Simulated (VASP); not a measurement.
VASP runs on Tc (hcp) share one base input (PBE GGA, plane waves, VASP's PBE PAW potentials (set 64)) and change the settings named in each case.

POSCAR:
```
Tc
1
    1.3790380000    -2.3367110000     0.0000000000
    1.3790380000     2.3367110000     0.0000000000
    0.0000000000     0.0000000000     4.3470930000
Tc
2
Direct
  0.3333330000   0.6666670000   0.2500000000
  0.6767050000   0.3433710000   0.7500000000
```

### KPOINTS
```
Automatic mesh
0
Gamma
14 14 8
0 0 0
```

**INCAR**
```
LREAL = .False.   # projection in real space or not
LCHARG = .False.
ALGO = Normal
ISMEAR = 1   # Methfessel-Paxton
LASPH = .True.   # aspherical one-centre terms
EDIFF = 1E-6
PREC = Accurate
ENCUT = 400
SIGMA = 0.1
SYSTEM = Tc
NELM = 100
GGA = PE
LWAVE = .False.
LMAXMIX = 4
ISIF = 2   # forces and stress, cell fixed
```

POTCAR, in this order: Tc_pv (PBE.64 set). Program: vasp_std.

```tsv
change	pressure (GPa)	electronic steps
base run	7.84	11
ALGO = Fast	7.87	14
ALGO = All	7.85	18
ALGO = Damped	7.86	25
ALGO = Conjugate	7.85	18
```

The crystal is Tc in a distorted hcp structure: the cell is strained away from hexagonal symmetry and was not relaxed at this level, and atoms are displaced from their ideal sites. All five algorithms reach the same ground state, so the pressure differences of a few hundredths of a GPa are leftover SCF convergence error.
